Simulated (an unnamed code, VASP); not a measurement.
# PbO (wurtzite type (invented)): VASP beside the unnamed code

Aim: how closely do two programs agree when they are given the same cell, functional and k mesh? The cell is generated by rule, not measured, and may not be a known phase. The two relaxations start from unlike cells of this crystal (the structure described is the unnamed code's start), so only their ends are compared.

Method: plane waves, with VASP 6.6.1 beside it; PBEsol, in the unnamed code.

## (1) The structure

The structure is hexagonal, space group P6_3mc (No. 186). Conventional cell: a = 3.511 Å, b = 3.511 Å, c = 5.733 Å, α = 90.00°, β = 90.00°, γ = 120.00°. Nearest to Pb lie 4 O at 2.15 Å. Nearest to O lie 4 Pb at 2.15 Å. Farther neighbours and most contacts between anions are not listed.

## (2) the unnamed code: relaxation of cell and atoms, PBEsol

The unnamed code runs on its default PAW (the set named soft_2) files.

The relaxed volume is the usual yardstick between codes: in a stiff, nearly cubic crystal its relative difference is about their pressure difference at one cell divided by the bulk modulus.

input.yaml reads:

```yaml
crystal:
  lattice:
    - [3.510939, 0.0, 0.0]
    - [-1.755469, 3.040562, 0.0]
    - [0.0, 0.0, 5.73336]
  atoms:
    - { symbol: Pb, position: [0.333333, 0.666667, 0.0] }
    - { symbol: Pb, position: [0.666667, 0.333333, 0.5] }
    - { symbol: O, position: [0.333333, 0.666667, 0.375] }
    - { symbol: O, position: [0.666667, 0.333333, 0.875] }
kpoints:
  mp_grid: { grid: [6, 6, 4] }
hamiltonian:
  xc: pbesol
scf:
  occupations: { method: gaussian, width: 0.1 }
output:
  forces: true
  stress: true
  eigenvalues: true
relax:
  adjacent_minimum: "off"
  f_tol: 0.05
  max_steps: 80
  cell: { stress_tol: 0.5 }
```

Command:

```console
$ dft run input.yaml --threads 2 --pin off --max-ram 5120MiB --backend cpu --events-out ev --progress --plain --runs-dir out
```

Numbers of over 12 decimals in the logs are rounded to 6 here.

The program printed:

```text
Warning: the atoms were moved onto the symmetric positions of the space group found under crystal.symmetry.tolerance 1.0e-5 (fractional; no operation is sought that the atoms, as they stand in a round, miss by more than twice it, and no atom is moved by as much as it), and the run uses the moved positions. Before a round's move an operation carried an atom to 3.51e-6 Å from where it should land, the largest such dist [...]
The last accepted step is kept in <dir> (removed where the run ends without a failure and the disk answers)
Engine: dft, aarch64-unknown-linux-gnu
Pseudopotentials: kind: paw
Pseudopotential: Pb, paw, valence charge 14, recommended cutoff 420 eV (normal), Pb.paw
Pseudopotential: O, paw, valence charge 6, recommended cutoff 420 eV (normal), O.paw
Functional definition: PBEsol
  exchange = pbesol_x
  correlation = pbesol_c
Crystal: 4 atoms, lattice volume = 61.205 Å³
Basis set: ecut = 420 eV, 1189 PW (Γ), exchange–correlation on 48×48×80 points (8 copies of the dense FFT grid, shifted against one another)
Bands: 24, of which v1, the nominal top of the filled ones, is band 20 counted from 1 (19 counted from 0)
Symmetry: 12 space group operations
Space group: P63mc (ITA 186), of the structure as read, at distance tolerance 3.9e-5 Å
k-points: 21 of 144 (time reversal used)
Non-local potential: Pb, projectors of the file, l = 0: 2, l = 1: 2, l = 2: 2, l = 3: 2
Non-local potential: O, projectors of the file, l = 0: 2, l = 1: 2, l = 2: 1
PAW form: soft (Blöchl's): semilocal exchange-correlation on the pseudo side does not see the compensation charge
PAW frozen core: Pb, regenerated for the run's functional, and the local potential with it (the file was generated under x = pbe(κ = 0.804, μ = 0.219515), c = pbe(β = 0.066725))
PAW frozen core: O, regenerated for the run's functional, and the local potential with it (the file was generated under x = pbe(κ = 0.804, μ = 0.219515), c = pbe(β = 0.066725))
PAW one-centre angular grid: Pb, 590 points (default); XC on 64 Gauss nodes
PAW one-centre angular grid: O, 110 points (default); XC on 64 Gauss nodes
[...]
Basis set: ecut = 420 eV, 1651 PW (Γ), exchange–correlation on 60×60×80 points (8 copies of the dense FFT grid, shifted against one another)
iter 1 solved again at ethr=2.29e-7 eV; its pass at ethr=3.10e-3 eV (dr2=9.14e-5 eV) is discarded
SCF iter   1: F=—  HF=-24630.154556 eV  |F-HF|=—  |Δ(HF+E_count)|=         —  Δρ=6.64e-4  dr2=6.26e-5  ethr=2.29e-7  ⟨swp⟩=3.4  Hψ=3778  notcnv=0
preconditioner: auto → Resta (q_TF=auto, 2.408 Å⁻¹)  ε∞=4.0  [insulator: Δε(μ)=1.888 eV  Ē_g=14.827 eV  σ=0.100 eV  W_gap=1.00  n_scr=22 (ndim 8)  ℏωp=25.5 eV  f_vac=0.080  D(μ)=0.00/eV (n_scr^D=0)  ε∞_Penn≈4.0]
SCF iter   2: F=—  HF=-24630.154690 eV  |F-HF|=—  |Δ(HF+E_count)|=   1.35e-4  Δρ=3.33e-4  dr2=2.62e-5  ethr=1.57e-7  ⟨swp⟩=2.0  Hψ=924  notcnv=0
SCF iter   3: F=—  HF=-24630.154727 eV  |F-HF|=—  |Δ(HF+E_count)|=   3.70e-5  Δρ=1.74e-4  dr2=5.21e-6  ethr=6.56e-8  ⟨swp⟩=2.0  Hψ=623  notcnv=0
SCF iter   4: F=—  HF=-24630.154741 eV  |F-HF|=—  |Δ(HF+E_count)|=   1.35e-5  Δρ=1.15e-5  dr2=6.99e-8  ethr=1.30e-8  ⟨swp⟩=2.0  Hψ=924  notcnv=0
SCF iter   5: F=—  HF=-24630.154745 eV  |F-HF|=—  |Δ(HF+E_count)|=   3.80e-6  Δρ=1.57e-6  dr2=4.03e-9  ethr=1.75e-10  ⟨swp⟩=2.0  Hψ=677  notcnv=0
SCF iter   6: F=-24630.154745 eV  HF=-24630.154745 eV  |F-HF|=5.42e-10  |Δ(HF+E_count)|=   3.28e-9  Δρ=5.96e-7  dr2=4.76e-10  ethr=1.00e-11  ⟨swp⟩=5.1  Hψ=2004  notcnv=0
SCF 11 converged in 6 iterations: F = -24630.154745 eV  dr2 = 4.76e-10
relax step  11: F+E_penalty+E_count = -24630.15474468 eV  Δ(F+E_penalty+E_count) = -1.728e-2 eV  max|allowed force component| = 1.478e-2 eV/Å  Δτ_max = 0.0000 Å  P = +0.297 GPa  Ω = 84.543 Å³  stress off target by 5.83e-1 GPa  SCF on the basis re-selected at this cell (its energy is not comparable with the rows above)  (6 SCF iters)
[...]
relax step  12: F+E_penalty+E_count = -24630.15875798 eV  Δ(F+E_penalty+E_count) = -4.013e-3 eV  max|allowed force component| = 3.825e-3 eV/Å  Δτ_max = 0.0141 Å  P = +0.147 GPa  Ω = 84.414 Å³  energy of the carried Pulay correction = +3.063e-4 eV  (6 SCF iters, dr2 threshold 4.00e-7 eV, accepted)
[...]
relax step  13: F+E_penalty+E_count = -24630.15867685 eV  Δ(F+E_penalty+E_count) = +8.113e-5 eV  max|allowed force component| = 3.853e-3 eV/Å  Δτ_max = 0.0000 Å  P = +0.150 GPa  Ω = 84.414 Å³  stress off target by 2.91e-1 GPa  SCF on the basis re-selected at this cell (its energy is not comparable with the rows above)  (4 SCF iters)
basis re-selected at this cell: Δ(F+E_penalty+E_count) = +8.113e-5 eV, ΔP = +0.003 GPa vs the last step (what re-selecting the basis moved, of the pressure what is left beyond the Pulay correction that the steps carried, after the strain that the cell walked since its last selection, with what the two solves' SCF thresholds leave and, on support functions, any second-order correction that the steps lacked; it is no m [...]
SCF converged after 4 iterations
Free energy (F): -24630.158677 eV
Harris-Foulkes:  -24630.158677 eV  (|F-HF|=3.16e-9)
Internal energy: -24630.158677 eV  (E = F + TS)
E sigma→0 (E₀):  -24630.158677 eV
Fermi energy:    8.760685 eV
--- Per-component energies (eV) ---
  E_band       = -133.071167
  E_kinetic    = 921.644959
  E_local      = -3019.742720  (includes V_loc(G=0)·N_el)
  E_nonlocal   = 801.087334
  E_hartree    = 1174.946117
  E_xc         = -584.364681
  E_vxc        = -452.825609  (∫ρ·V_xc dr)
  E_paw        = -20810.364411  (= ΣΔE_a)
  E_vpaw       = -733.131596  (= ΣTr[D̂ρ^β])
  E_aug_tail   = 0.004740  (compensation charges beyond the density's cutoff)
  E_ewald      = -3113.564825
  E_core_change = 0.194809  (= ΣΔE_core)
  E_smearing   = -0.000000  (= −TS)
  E_closure    = 0.000000  (closes the sum)
  Σ components = -24630.158677   (vs F -24630.158677, Δ=0.00e0)
--- Forces (eV/Å), atoms counted from 1 ---
  atom   1  Pb     0.00000000     0.00000000     0.00385123
  atom   2  Pb    -0.00000000    -0.00000000     0.00385123
  atom   3  O      0.00000000     0.00000000    -0.00385504
  atom   4  O     -0.00000000    -0.00000000    -0.00385504
  max |Σ_I F_I| component: 7.63e-6 eV/Å
--- Stress (GPa, compression-positive) ---
        0.290898       0.000000       0.000000
        0.000000       0.290898       0.000000
        0.000000       0.000000      -0.131705
  P = ⅓ Tr σ = 0.1500 GPa (1.500 kbar)
--- Band table (eV; the first three rows and the last of 21) ---
  k-point 0: bands = [... 16 lower, 4.8539, 5.5971, 5.5971, 5.6401, 11.5032, 12.5815, 12.5815, 13.2733]
  k-point 1: bands = [... 16 lower, 5.2341, 5.4973, 5.4973, 5.9707, 11.2235, 12.5722, 12.5722, 13.0544]
  k-point 2: bands = [... 16 lower, 5.2406, 5.2406, 6.1541, 6.1541, 11.3502, 11.3502, 12.7060, 12.7060]
  k-point 20: bands = [... 16 lower, 5.3619, 5.3619, 7.8458, 7.8458, 9.8967, 9.8967, 11.2509, 11.2509]
--- Relaxed structure (10 steps of the walk, 10 accepted, 3 SCFs on fresh bases) ---
  F+E_penalty+E_count = -24630.15867685 eV   max|allowed force component| = 3.853e-3 eV/Å   (the final SCF, on the basis selected at the relaxed cell)
  cell:  # Å, volume = 84.4143 Å³
    - [4.148670, -3.4111044763381246e-7, 0]
    - [-2.074335, 3.592854, 0]
    - [0, 0, 5.663271]
  atoms:
    - { symbol: Pb, position: [0.333333, 0.666667, -0.018906] }
    - { symbol: Pb, position: [0.666667, 0.333333, 0.481094] }
    - { symbol: O, position: [0.333333, 0.666667, 0.393906] }
    - { symbol: O, position: [0.666667, 0.333333, 0.893906] }
```

Wall time 28 s (2 threads of Arm Neoverse V1, shared host).

## (3) VASP: relaxation of cell and atoms, PBEsol

Its own start cell and the same functional, mesh and smearing now go to VASP, with its own data sets.

Lines of VASP's logs that name or quote its potential files are left out.

INCAR reads:

```
SYSTEM = PbO
PREC = Accurate
ENCUT = 600
EDIFF = 1E-07
NELM = 120
ISMEAR = 0
SIGMA = 0.1
LREAL = .FALSE.
ALGO = Normal
GGA = PS
NBANDS = 26
LORBIT = 11
LWAVE = .FALSE.
LCHARG = .FALSE.
ISIF = 3
IBRION = 2
NSW = 80
EDIFFG = -0.005
LASPH = .TRUE.
GGA_COMPAT = .FALSE.
NELMIN = 4
EFERMI = MIDGAP
KPAR = 2
```

POSCAR reads:

```
PbO
1.0
    4.1423885452      0.0000001173      0.0000000000
   -2.0711935811      3.5874130746      0.0000000000
    0.0000000000      0.0000000000      5.6569689881
Pb O
2 2
Direct
    0.3333329789      0.6666665717      0.9806021550
    0.6666663123      0.3333332383      0.4806021550
    0.3333329789      0.6666665717      0.3943978450
    0.6666663123      0.3333332383      0.8943978450
```

KPOINTS reads:

```
Automatic mesh
0
Gamma
6 6 4
0 0 0
```

The projector-augmented-wave data sets are Pb_d and O (PBE family, release 64).

Command:

```console
$ mpirun -np 2 vasp_std
```

The program printed:

```text
[banner, memory and clock lines left out]
running    2 mpi-ranks, on    1 nodes
 distrk:  each k-point on    1 cores,    2 groups
 distr:  one band on    1 cores,    1 groups

 POSCAR found type information on POSCAR PbO
 POSCAR found :  2 types and       4 ions
|                                                                             |
|               ----> ADVICE to this user running VASP <----                  |
|                                                                             |
|     You enforced a specific xc type in the INCAR file but a different       |
|     [... a line on the potential file left out ...]
|     I HOPE YOU KNOW WHAT YOU ARE DOING!                                     |
|                                                                             |

 LDA part: xc-table for (Slater+PW92), standard interpolation
 POSCAR, INCAR and KPOINTS ok, starting setup
 FFT: planning ... GRIDC
 FFT: planning ... GRID_SOFT
 FFT: planning ... GRID
 WAVECAR not read
 entering main loop
       N       E                     dE             d eps       ncg     rms          rms(c)
DAV:   1     0.496296702146E+03    0.49630E+03   -0.22008E+04  1092   0.200E+03
DAV:   2     0.442113705604E+02   -0.45209E+03   -0.43887E+03  1132   0.494E+02
DAV:   3    -0.229443501837E+02   -0.67156E+02   -0.65076E+02  1436   0.201E+02
DAV:   4    -0.262560376851E+02   -0.33117E+01   -0.32968E+01  1276   0.455E+01
DAV:   5    -0.263428273265E+02   -0.86790E-01   -0.86775E-01  1236   0.786E+00    0.116E+01
DAV:   6    -0.226474739743E+02    0.36954E+01   -0.25968E+01  1630   0.375E+01    0.678E+00
DAV:   7    -0.221919064786E+02    0.45557E+00   -0.41122E+00  1444   0.151E+01    0.232E+00
DAV:   8    -0.221584761371E+02    0.33430E-01   -0.75412E-01  1096   0.639E+00    0.130E+00
DAV:   9    -0.221402306489E+02    0.18245E-01   -0.63285E-02  1388   0.193E+00    0.275E-01
DAV:  10    -0.221416983615E+02   -0.14677E-02   -0.74864E-03  1294   0.542E-01    0.135E-01
DAV:  11    -0.221416934738E+02    0.48878E-05   -0.62875E-04  1728   0.223E-01    0.590E-02
DAV:  12    -0.221416943429E+02   -0.86916E-06   -0.12917E-04  1140   0.746E-02    0.105E-02
DAV:  13    -0.221416951600E+02   -0.81708E-06   -0.12269E-05  1882   0.274E-02    0.208E-03
DAV:  14    -0.221416957206E+02   -0.56058E-06   -0.17726E-06  1368   0.109E-02    0.140E-03
DAV:  15    -0.221416956357E+02    0.84927E-07   -0.26588E-07   968   0.448E-03
   1 F= -.22141696E+02 E0= -.22141696E+02  d E =-.221417E+02
[... from here on, the cycles between the ionic steps are left out ...]
   2 F= -.22142671E+02 E0= -.22142671E+02  d E =-.975297E-03
   3 F= -.22142681E+02 E0= -.22142681E+02  d E =-.985169E-03
   4 F= -.22142935E+02 E0= -.22142935E+02  d E =-.253867E-03
   5 F= -.22142984E+02 E0= -.22142984E+02  d E =-.303306E-03
   6 F= -.22143116E+02 E0= -.22143116E+02  d E =-.132166E-03
   7 F= -.22143434E+02 E0= -.22143434E+02  d E =-.450054E-03
   8 F= -.22143717E+02 E0= -.22143717E+02  d E =-.733216E-03
   9 F= -.22143699E+02 E0= -.22143699E+02  d E =0.187141E-04
 trial-energy change:    0.000019  1 .order    0.000017   -0.000238    0.000273
 step:   0.7550(harm=  0.7609)  dis= 0.00106  next Energy=   -22.143772 (dE=-0.548E-04)
 bond charge predicted
       N       E                     dE             d eps       ncg     rms          rms(c)
DAV:   1    -0.221449311322E+02   -0.12326E-02   -0.76725E-02  1558   0.310E+00    0.213E-01
DAV:   2    -0.221439928340E+02    0.93830E-03   -0.46806E-03  1438   0.665E-01    0.783E-02
DAV:   3    -0.221438091793E+02    0.18365E-03   -0.64256E-04  1464   0.392E-01    0.388E-02
DAV:   4    -0.221437700463E+02    0.39133E-04   -0.20652E-04  1640   0.173E-01    0.101E-02
DAV:   5    -0.221437705822E+02   -0.53590E-06   -0.19087E-05  1404   0.528E-02    0.411E-03
DAV:   6    -0.221437707807E+02   -0.19850E-06   -0.31040E-06  1632   0.226E-02    0.108E-03
DAV:   7    -0.221437709102E+02   -0.12950E-06   -0.39213E-07  1028   0.526E-03    0.317E-04
DAV:   8    -0.221437709043E+02    0.59699E-08   -0.11501E-08   546   0.126E-03
  10 F= -.22143771E+02 E0= -.22143771E+02  d E =-.535782E-04
 curvature:  -0.84 expect dE=-0.276E-05 dE for cont linesearch -0.466E-08
 trial: gam= 0.07529 g(F)=  0.181E-06 g(S)=  0.311E-05 ort = 0.133E-05 (trialstep = 0.146E+01)
 search vector abs. value=  0.531E-05
 reached required accuracy - stopping structural energy minimisation
```

OUTCAR, selected parts (step 3):

```text
ion  position               nearest neighbor table
   1  0.333  0.667  0.981-   3 2.34   4 2.44   4 2.44   4 2.44   2 3.70   2 3.70   2 3.70   2 3.70
                             2 3.70   2 3.70
   2  0.667  0.333  0.481-   4 2.34   3 2.44   3 2.44   3 2.44   1 3.70   1 3.70   1 3.70   1 3.70
                             1 3.70   1 3.70
   3  0.333  0.667  0.394-   1 2.34   2 2.44   2 2.44   2 2.44
   4  0.667  0.333  0.894-   2 2.34   1 2.44   1 2.44   1 2.44

  LATTYP: Found a hexagonal cell.
 ALAT       =     4.1423885452
 C/A-ratio  =     1.3656297391

 Subroutine GETGRP returns: Found 12 space group operations
 (whereof  6 operations were pure point group operations)

The static configuration has the point symmetry C_3v.
 The point group associated with its full space group is C_6v.

 Found     21 irreducible k-points:

   k-points           NKPTS =     21   k-points in BZ     NKDIM =     21   number of bands    NBANDS=     26

   dimension x,y,z NGX =    36 NGY =   36 NGZ =   48
   dimension x,y,z NGXF=    72 NGYF=   72 NGZF=   96

   ENCUT  =  600.0 eV  44.10 Ry    6.64 a.u.   8.27  8.27 11.30*2*pi/ulx,y,z

   NELECT =      40.0000    total number of electrons

 k-points in reciprocal lattice and weights: Automatic mesh
   0.00000000  0.00000000  0.00000000       0.007
   0.16666667  0.00000000  0.00000000       0.042
   0.33333333  0.00000000  0.00000000       0.042
   0.50000000  0.00000000  0.00000000       0.021
   0.16666667  0.16666667  0.00000000       0.042
   0.33333333  0.16666667  0.00000000       0.083
   0.33333333  0.33333333  0.00000000       0.014
   0.00000000  0.00000000  0.25000000       0.014
   0.16666667  0.00000000  0.25000000       0.083
[...]
0.33333333  0.16666667  0.50000000       0.083
   0.33333333  0.33333333  0.50000000       0.014

 average (electrostatic) potential at core
       1 -91.5984       2 -91.5984       3 -69.8578       4 -69.8578

 E-fermi :   5.5756

 k-point     1 :       0.0000    0.0000    0.0000
  band No.  band energies     occupation
    ...
     16       1.6355      2.00000
     17       1.6355      2.00000
     18       2.4076      2.00000
     19       2.4076      2.00000
     20       2.4367      2.00000
     21       8.4141      0.00000
     22       9.3133      0.00000
     23       9.3133      0.00000
     24      10.0104      0.00000
     25      10.0104      0.00000
    ...

 k-point     2 :       0.1667    0.0000    0.0000
  band No.  band energies     occupation
    ...
     16       1.4012      2.00000
     17       2.2842      2.00000
     18       2.3071      2.00000
     19       2.6496      2.00000
     20       2.7876      2.00000
     21       8.0193      0.00000
     22       8.4940      0.00000
     23       9.3087      0.00000
     24       9.5758      0.00000
     25      10.2916      0.00000
    ...

 k-point     3 :       0.3333    0.0000    0.0000
  band No.  band energies     occupation
    ...
     16       0.9938      2.00000
     17       1.8918      2.00000
     18       2.0925      2.00000
     19       3.3092      2.00000
     20       3.5932      2.00000
     21       7.0127      0.00000
     22       8.3819      0.00000
     23       8.9161      0.00000
     24      10.0265      0.00000
     25      10.5926      0.00000
    ...

  Total        0.0020944      0.0020944     -0.0157697      0.0000000     -0.0000000      0.0000000
  in kB        0.0398390      0.0398390     -0.2999600      0.0000000     -0.0000000      0.0000000
  external PRESSURE =      -0.0734273 kB  Pullay stress =       0.0000000 kB

  energy-cutoff  :      600.00
  volume of cell :       84.23
      direct lattice vectors                 reciprocal lattice vectors
     4.171524807  0.000000125  0.000000000     0.239720493  0.138402670  0.000000000
    -2.085761701  3.612645801  0.000000000    -0.000000008  0.276805432  0.000000000
    -0.000000000 -0.000000000  5.589198956     0.000000000 -0.000000000  0.178916515

 POSITION                                       TOTAL-FORCE (eV/Angst)
 -----------------------------------------------------------------------------------
     -0.00000      2.40843      5.46721         0.000000      0.000000      0.000970
      2.08576      1.20422      2.67261        -0.000000      0.000000      0.000970
     -0.00000      2.40843      2.21794         0.000000      0.000000     -0.000970
      2.08576      1.20422      5.01254        -0.000000     -0.000000     -0.000970
 -----------------------------------------------------------------------------------
    total drift:                                0.004837      0.001210     -0.000576

  FREE ENERGIE OF THE ION-ELECTRON SYSTEM (eV)
  ---------------------------------------------------
  free  energy   TOTEN  =       -22.1437709043 eV

  energy  without entropy=      -22.1437709043  energy(sigma->0) =      -22.14377090

 reached required accuracy - stopping structural energy minimisation

 total charge
# of ion       s       p       d       tot
------------------------------------------
    1        1.462   0.530   9.857  11.849
    2        1.462   0.530   9.857  11.849
    3        1.587   3.294   0.000   4.881
    4        1.587   3.294   0.000   4.881
--------------------------------------------------
tot          6.099   7.649  19.713  33.461

[... 3 further parts left out ...]
```

CONTCAR:

```
PbO
   1.00000000000000
     4.1715248068090265    0.0000001245853045    0.0000000000000000
    -2.0857617014459762    3.6126458014355158    0.0000000000000000
    -0.0000000000000000   -0.0000000000000000    5.5891989558592883
  Pb              O
     2     2
Direct
     0.3333329789000032    0.6666665716999987    0.9781740420616505
     0.6666663123000021    0.3333332382999998    0.4781740420616505
     0.3333329789000032    0.6666665716999987    0.3968259579383495
     0.6666663123000021    0.3333332382999998    0.8968259579383495
```

## (4) Differences

Known differences besides the potentials themselves: the cutoff is 420 eV in the unnamed code and 600 eV in VASP; the unnamed code makes its cores anew for this functional, VASP keeps those of its PBE data sets; the unnamed code adds a Pulay correction to the stress that steers its cell, VASP none. Total energies have different zeros and are not compared.

Both answers:

```tsv
quantity	unnamed code	VASP	difference
volume (Å³)	84.41	84.23	+0.22 %
edge a after relaxation, in the typed setting (Å)	4.149	4.171	-0.55 %
edge c after relaxation, in the typed setting (Å)	5.663	5.589	+1.33 %
```

## (5) What came out

| Property | Result |
| --- | --- |
| difference in edge c after relaxation, in the typed setting (relaxation of cell and atoms, PBEsol) | 1.3 % |

What this shows: The difference in edge c after relaxation, in the typed setting is 1.3 % (relaxation of cell and atoms, PBEsol), beyond the 1.2 % picked in this series as the mark of a large difference, as far as the stopping tolerances let one tell. How closely two codes agree says nothing of how well the functional describes the real material.

[Lines on the potential files, build, host, timing and source positions are cut from VASP's logs without a mark.]

[Logs are printed without paths, hosts, clocks, repeated set-up lines and the standing remarks that a program may print on its own settings, such as how far it seeks lower states.]

[Hosts, paths, dates, database ids (printed as entryN), source tags and the programs' standing remarks are cut or masked in the printed files.]

[VASP runs that did not converge can be left out without a line of their own.]
